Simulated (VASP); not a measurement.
# Sn5Ge12 in VASP: notebook

Sn5Ge12 is run at these levels: PBE; tasks: single point.

Program: VASP 6.6.1. These are calculated values, not measurements. Logs are shortened: lines on timing, memory, paths and dates and some standing lists are left out, and cuts for length are marked.

### 1 The cell of the first run

The cell holds a disordered packing, 17 atoms: a = 7.082 Å, b = 7.723 Å, c = 7.545 Å, α = 95.21°, β = 89.49°, γ = 91.15°.

### 2 Single point, PBE

Contents of INCAR:

```
PREC     = Accurate       # precision mode
ENCUT    = 520            # plane-wave cutoff, eV
EDIFF    = 1E-7           # SCF threshold, eV
ISMEAR   = -1             # smearing method
SIGMA    = 0.1861         # smearing width, eV
LREAL    = Auto         
LASPH    = T              # aspherical terms in the spheres
NELM     = 80             # most SCF steps
ALGO     = Normal         # electronic algorithm
ISIF     = 2              # what is computed and relaxed
LWAVE    = F              # write WAVECAR
LCHARG   = F              # write CHGCAR
GGA      = PE             # functional
NBANDS   = 133            # bands
ISYM     = 0
```

Contents of KPOINTS:

```
Automatic mesh
0
Gamma
  1 1 1
  0.25 0.25 0.25
```

Contents of POSCAR:

```
Sn5Ge12
1.0
    7.0815660000     -0.0735080000      0.0306640000
   -0.0735080000      7.7150240000     -0.3469720000
    0.0306640000     -0.3469720000      7.5368430000
Sn Ge
5 12
Direct
    0.3041647512      0.9002923314      0.3767260805
    0.8895448048      0.3557495241      0.1554980145
    0.7104544866      0.6775273754      0.8789898704
    0.4062530088      0.4903270820      0.2053374903
    0.8193392701      0.2756161867      0.7363317612
    0.3581276204      0.1742590149     -0.0222720078
    0.2612936728      0.8596978890      0.8461480207
    0.6450027344     -0.0638026393      0.6990138851
    0.1595795301      0.2297365211      0.3540470186
    0.7354593993      0.6441135462      0.4099994173
    0.3396832233      0.2856711887      0.6496853998
    0.6589851034      0.0490472636      0.3325027346
    0.1055509519      0.5505319783      0.8887448720
    1.0978689124      0.8714916619      0.1134700766
    0.0422088678      0.8072223384      0.6199261755
    0.7362465088      1.0694935912     -0.0036495297
    0.3884430405      0.5982762267      0.5895858361
```

Potentials or basis: VASP PAW PBE potentials, release 64 (Sn_d, Ge_d).

Started as:

```
$ cat potpaw_PBE.64/Sn_d/POTCAR potpaw_PBE.64/Ge_d/POTCAR > POTCAR
$ mpirun -np 1 vasp_std > vasp.out
```

OUTCAR:

```text
PREC = Accurate
   ENCUT = 520
   EDIFF = 1E-7
   ISMEAR = -1
   LREAL = Auto
   LASPH = T
   NELM = 80
   ISIF = 2
   GGA = PE
   ISYM = 0

 ion  position               nearest neighbor table
   1  0.304  0.900  0.377-  14 2.47  15 2.73  12 2.77   9 2.78  17 3.02   4 3.40
   2  0.890  0.356  0.155-  16 2.64   9 2.69  13 3.01  10 3.02   5 3.21  12 3.23   4 3.60   3 3.64

   3  0.710  0.678  0.879-   8 2.57  13 2.99  16 3.08  17 3.18  15 3.24   5 3.30   4 3.64   2 3.64

   4  0.406  0.490  0.205-   6 2.87   9 2.93  17 2.95  10 2.97  13 3.28   1 3.40   2 3.60   3 3.64

   5  0.819  0.276  0.736-  16 2.69   8 2.87  13 3.06   2 3.21   3 3.30
   6  0.358  0.174  0.978-   7 2.62  11 2.70  16 2.82   4 2.87
   7  0.261  0.860  0.846-  14 2.31  15 2.32   6 2.62  13 2.65  17 2.82
   8  0.645  0.936  0.699-  16 2.47   3 2.57   5 2.87
   9  0.160  0.230  0.354-  11 2.58   2 2.69   1 2.78   4 2.93
  10  0.735  0.644  0.410-  17 2.83  15 2.90   4 2.97   2 3.02
  11  0.340  0.286  0.650-  17 2.51   9 2.58   6 2.70
  12  0.659  0.049  0.333-  16 2.61   1 2.77   2 3.23
  13  0.106  0.551  0.889-   7 2.65  14 2.87   3 2.99   2 3.01   5 3.06   4 3.28
  14  0.098  0.871  0.113-   7 2.31   1 2.47  13 2.87
  15  0.042  0.807  0.620-   7 2.32   1 2.73  10 2.90   3 3.24
  16  0.736  0.069  0.996-   8 2.47  12 2.61   2 2.64   5 2.69   6 2.82   3 3.08
  17  0.388  0.598  0.590-  11 2.51   7 2.82  10 2.83   4 2.95   1 3.02   3 3.18

IMPORTANT INFORMATION: All symmetrisations will be switched off!
NOSYMM: (Re-)initialisation of all symmetry stuff for point group C_1.

----------------------------------------------------------------------------------------

                                     Primitive cell

  volume of cell :     410.8723

  direct lattice vectors                    reciprocal lattice vectors
     7.081566000 -0.073508000  0.030664000     0.141227656  0.001322500 -0.000513708
    -0.073508000  7.715024000 -0.346972000     0.001322500  0.129898530  0.005974730
     0.030664000 -0.346972000  7.536843000    -0.000513708  0.005974730  0.132958696

  length of vectors
     7.082013889  7.723172167  7.544887823     0.141234782  0.130042587  0.133093862

  position of ions in fractional coordinates (direct lattice)
     0.304164751  0.900292331  0.376726080
     0.889544805  0.355749524  0.155498014
     0.710454487  0.677527375  0.878989870
     0.406253009  0.490327082  0.205337490
     0.819339270  0.275616187  0.736331761
     0.358127620  0.174259015  0.977727992
[... 9 lines left out ...]
     0.736246509  0.069493591  0.996350470
     0.388443041  0.598276227  0.589585836

  ion indices of the primitive-cell ions
   primitive index   ion index
                 1           1
                 2           2
                 3           3
                 4           4
                 5           5
                 6           6
[... 9 lines left out ...]
                16          16
                17          17

----------------------------------------------------------------------------------------

 KPOINTS: Automatic mesh

Automatic generation of k-mesh.
 Grid dimensions read from file:
 generate k-points for:    1    1    1

 Generating k-lattice:

  Cartesian coordinates                     Fractional coordinates (reciprocal lattice)
     0.141227656  0.001322500 -0.000513708     1.000000000  0.000000000  0.000000000
     0.001322500  0.129898530  0.005974730     0.000000000  1.000000000  0.000000000
    -0.000513708  0.005974730  0.132958696     0.000000000  0.000000000  1.000000000

  Length of vectors
     0.141234782  0.130042587  0.133093862

  Shift w.r.t. Gamma in fractional coordinates (k-lattice)
     0.250000000  0.250000000  0.250000000

 Subroutine IBZKPT returns following result:
 ===========================================

 Found      1 irreducible k-points:

 Following reciprocal coordinates:
            Coordinates               Weight
  0.250000  0.250000  0.250000      2.000000
   k-points           NKPTS =      1   k-points in BZ     NKDIM =      1   number of bands    NBANDS=    133
   number of dos      NEDOS =    301   number of ions     NIONS =     17
   total plane-waves  NPLWV = 181440
   dimension x,y,z NGX =    54 NGY =   60 NGZ =   56
   dimension x,y,z NGXF=   108 NGYF=  120 NGZF=  112
   ions per type =               5  12
   NGX,Y,Z   is equivalent  to a cutoff of  12.68, 12.92, 12.34 a.u.
   NGXF,Y,Z  is equivalent  to a cutoff of  25.35, 25.83, 24.68 a.u.
 SYSTEM =  unknown system
   PREC   = accura    normal or accurate (medium, high low for compatibility)
   ISTART =      0    job   : 0-new  1-cont  2-samecut
   ICHARG =      2    charge: 1-file 2-atom 10-const
   ISPIN  =      1    spin polarized calculation?
   LNONCOLLINEAR =      F non collinear calculations
   LSORBIT =      F    spin-orbit coupling
   LASPH  =      T    aspherical Exc in radial PAW
   ENCUT  =  520.0 eV  38.22 Ry    6.18 a.u.  13.17 14.36 14.03*2*pi/ulx,y,z
   NELM   =     80;   NELMIN=  2; NELMDL= -5     # of ELM steps
   EDIFF  = 0.1E-06   stopping-criterion for ELM
   LREAL  =      T    real-space projection
   EDIFFG = 0.1E-05   stopping-criterion for IOM
   NSW    =      0    number of steps for IOM
   IBRION =     -1    ionic relax: 0-MD 1-quasi-New 2-CG
   NFREE  =      0    steps in history (QN), initial steepest desc. (CG)
   ISIF   =      2    stress and relaxation
   ISYM   =      0    0-nonsym 1-usesym 2-fastsym
   POTIM  = 0.5000    time-step for ionic-motion
   TEBEG  =    0.0;   TEEND  =   0.0 temperature during run
   PSTRESS=    0.0 pullay stress
   NELECT =     238.0000    total number of electrons
   NUPDOWN=      -1.0000    fix difference up-down
   EMIN   =  10.00;   EMAX   =-10.00  energy-range for DOS
   EFERMI =   0.00;   METHOD = LEGACY
   ISMEAR =    -1;   SIGMA  =   0.19  broadening in eV -4-tet -1-fermi 0-gaus
   EFERMI_NEDOS =   21; number of points for ismear=-14 and -15
   IALGO  =     38    algorithm
   IMIX   =      4    mixing-type and parameters
     AMIX     =   0.40;   BMIX     =  1.00
     AMIX_MAG =   1.60;   BMIX_MAG =  1.00
  volume/ion in A,a.u.               =      24.17       163.10
  Fermi-wavevector in a.u.,A,eV,Ry     =   1.364682  2.578875 25.338911  1.862357
  Thomas-Fermi vector in A             =   2.490977
   LORBIT       =      0    0 simple, 1 ext, 2 COOP (PROOUT), +10 PAW based schemes
   GGA     = PE    functional components
   LHFCALC =     F    Hartree Fock is set to
   AEXX    =    0.0000 exact exchange contribution
   IVDW    =     0    specifies the selected vdW correction
   LEPSILON=     F    determine dielectric tensor
   LRPA    =     F    only Hartree local field effects (RPA)
 non-spin polarized calculation
  energy-cutoff  :      520.00
  volume of cell :      410.87
 maximum number of plane-waves:     11053
 NGX is ok and might be reduce to    54
   NGX = 27   NGY = 29   NGZ = 29

 number of electron     238.0000003 magnetization

 Free energy of the ion-electron system (eV)
  ---------------------------------------------------
  ext. energy  EPLUGINS =         0.00000000
  ---------------------------------------------------
  free energy    TOTEN  =       -66.66140373 eV

  energy without entropy =      -65.79342426  energy(sigma->0) =      -66.22741400

 E-fermi :   5.7818     XC(G=0): -10.1628

 val. band max:        5.6557830828   @ k =   0.2500   0.2500   0.2500
 cond. band min:       5.8666155785   @ k =   0.2500   0.2500   0.2500
 fundamental gap:      0.2108324956
 Fermi energy:         5.7818494846

 k-point     1 :       0.2500    0.2500    0.2500
  band No.  band energies     occupation
      1     -19.0352      2.00000
      2     -19.0047      2.00000
      3     -19.0044      2.00000
      4     -18.9907      2.00000
      5     -18.9863      2.00000
      6     -18.9813      2.00000
[... 123 lines left out ...]
    130       8.0998      0.00001
    131       8.3657      0.00000
 [bands above 131 left out]

------------------------ aborting loop because EDIFF is reached ----------------------------------------

  FORCE on cell =-STRESS in cart. coord.  units (eV):
  Direction    XX          YY          ZZ          XY          YZ          ZX
  --------------------------------------------------------------------------------------
  -------------------------------------------------------------------------------------
  Total        1.3177020      8.9676644     18.3468993      8.2607248      7.1089989     12.1978260
  in kB        5.1383173     34.9689861     71.5428723     32.2123084     27.7212074     47.5648498
  external PRESSURE =      37.2167252 kB  Pullay stress =       0.0000000 kB

 VOLUME and BASIS-vectors are now :
 -----------------------------------------------------------------------------
  energy-cutoff  :      520.00
  volume of cell :      410.87
      direct lattice vectors                 reciprocal lattice vectors
     7.081566000 -0.073508000  0.030664000     0.141227656  0.001322500 -0.000513708
    -0.073508000  7.715024000 -0.346972000     0.001322500  0.129898530  0.005974730
     0.030664000 -0.346972000  7.536843000    -0.000513708  0.005974730  0.132958696

 POSITION                                       TOTAL-FORCE (eV/Angst)
 -----------------------------------------------------------------------------------
      2.09934      6.79270      2.53628         1.263190     -0.352529      0.748475
      6.27799      2.62527      1.07581         0.005611      1.451475      0.578046
      5.00828      4.86993      6.41151        -0.162510     -1.181531      0.583818
      2.84716      3.68178      1.38992         0.365161     -0.074279     -0.318304
      5.80452      1.81067      5.47911         0.000674      0.747135     -1.212381
      2.55328      0.97884      7.31950         0.702441      0.197488      0.144508
[... 9 lines left out ...]
      5.23922      0.13632      7.50780        -0.483483     -0.911998      1.263660
      2.72489      4.38259      4.24794         0.575273      0.274678      0.293371
 -----------------------------------------------------------------------------------
    total drift:                                0.017295     -0.000389     -0.013812

  FREE ENERGIE OF THE ION-ELECTRON SYSTEM (eV)
  ---------------------------------------------------
  free  energy   TOTEN  =       -66.6614037345 eV

  energy  without entropy=      -65.7934242598  energy(sigma->0) =      -66.22741400
```

Run time: 95 s. Hardware: 1 thread of AMD EPYC 9R45 (Zen 5), shared host; peak memory 0.39 GiB.

Results:

```
Free energy   : -66.6614 eV
Pressure      : 3.7 GPa
Largest force : 2.334 eV/Å
```

Forces on the atoms (eV/Å):
```
Sn   1.263 -0.353  0.748
Sn   0.006  1.451  0.578
Sn  -0.163 -1.182  0.584
Sn   0.365 -0.074 -0.318
Sn   0.001  0.747 -1.212
Ge   0.702  0.197  0.145
Ge   2.291  0.443 -0.039
Ge  -0.664  0.574 -1.930
Ge   0.418 -0.041 -0.105
Ge  -0.043  0.419 -0.094
Ge  -0.405 -0.262  0.312
Ge   0.023 -0.283  0.670
Ge  -0.169 -0.387  0.568
Ge  -2.260 -0.267 -0.152
Ge  -1.458 -0.347 -1.310
Ge  -0.483 -0.912  1.264
Ge   0.575  0.275  0.293
```

Levels at points of the mesh, in eV from the Fermi level:
```tsv
k point	band 117	band 118	band 119	band 120	band 121	band 122
(0.25, 0.25, 0.25)	-0.62	-0.38	-0.13	0.08	0.45	0.71
```

Caveat: the k points lie up to 0.89 Å⁻¹ apart, too coarse for converged energies, forces and pressures; the atoms stand as in a frame of molecular dynamics; spin-orbit coupling is left out, which moves the levels of the heavy elements.

### 3 Single point, PBE

Contents of INCAR:

```
SYSTEM = Sn5Ge12
ALGO = Normal ; EDIFF = 1E-6
ENCUT = 520 ; GGA = PE
ISIF = 2 ; ISMEAR = -1
ISYM = 0 ; LASPH = .True.
LCHARG = .True. ; LELF = .True.
LREAL = Auto ; LVHAR = .True.
LWAVE = .False. ; NBANDS = 133
NELM = 100 ; PREC = Accurate
SIGMA = 0.1861
```

KPOINTS is that of step 2.

Contents of POSCAR:

```
Sn5Ge12
1.0
    7.0815660000     -0.0735080000      0.0306640000
   -0.0735080000      7.7150240000     -0.3469720000
    0.0306640000     -0.3469720000      7.5368430000
Sn Ge
5 12
Direct
    0.3102941392      0.8701030167      0.3608174569
    0.8859888959      0.3496924239      0.1875602976
    0.6461750164      0.6884551944      0.9306984854
    0.3941812398      0.4964493583      0.1960453274
    0.8579933225      0.3231957849      0.6560179615
    0.3828330494      0.1806324577      0.0434197996
    0.3496639466      0.8953323065      0.8607413138
    0.7529511682     -0.0380642735      0.6342479561
    0.1177256223      0.1678413940      0.3647574091
    0.7185686255      0.6461663867      0.3389398526
    0.2562023055      0.2705321142      0.6371229812
    0.6137070793      0.0568618518      0.3966088661
    0.0885220579      0.5312374620      0.9131361877
    1.0110415349      0.8395285221      0.0872262183
    0.0592568867      0.7837222938      0.6024101389
    0.7573588367      1.0444199137      0.0657654425
    0.3749283101      0.6063656375      0.6388648531
```

Potentials or basis: VASP PAW PBE potentials, release 64 (Sn_d, Ge_d).

Started as:

```
$ cat potpaw_PBE.64/Sn_d/POTCAR potpaw_PBE.64/Ge_d/POTCAR > POTCAR
$ mpirun -np 1 vasp_std > vasp.out
```

It took 83 s on 1 thread of AMD EPYC 9R45 (Zen 5), shared host; peak memory 0.39 GiB.

Results (log left out):

- Free energy: -66.6267 eV
- Pressure: 4.0 GPa
- Largest force: 2.606 eV/Å

Forces on the atoms (eV/Å):
```
Sn  -0.464 -0.951 -0.895
Sn   0.205  0.841 -0.275
Sn   0.523 -0.647 -0.577
Sn  -0.487  0.345  0.423
Sn  -0.325  0.180  0.532
Ge   0.258 -0.633 -0.560
Ge  -1.176  0.141 -0.437
Ge   0.798 -0.825  2.339
Ge  -0.004  0.214 -0.980
Ge   0.581  0.795  0.652
Ge   0.899  0.345  1.194
Ge  -0.173  1.333 -1.862
Ge  -0.512 -0.093 -0.108
Ge   1.096 -0.823  0.233
Ge  -0.188 -0.169  0.800
Ge  -1.262  0.574 -0.226
Ge   0.233 -0.626 -0.252
```

Stress tensor (GPa, compression positive):
```
3.16 1.46 4.28
1.46 5.20 3.70
4.28 3.70 3.60
```

Levels at points of the mesh, in eV from the Fermi level:
| k point | band 115 | band 116 | band 117 | band 118 | band 119 | band 120 | band 121 | band 122 | band 123 | band 124 |
| --- | --- | --- | --- | --- | --- | --- | --- | --- | --- | --- |
| (0.25, 0.25, 0.25) | -1.16 | -0.98 | -0.55 | -0.41 | -0.21 | 0.18 | 0.46 | 0.63 | 0.80 | 1.02 |

Caveat: the k points lie up to 0.89 Å⁻¹ apart, too coarse for converged energies, forces and pressures; the atoms stand as in a frame of molecular dynamics; spin-orbit coupling is left out, which moves the levels of the heavy elements.

(Continued in part 2 of 2.)
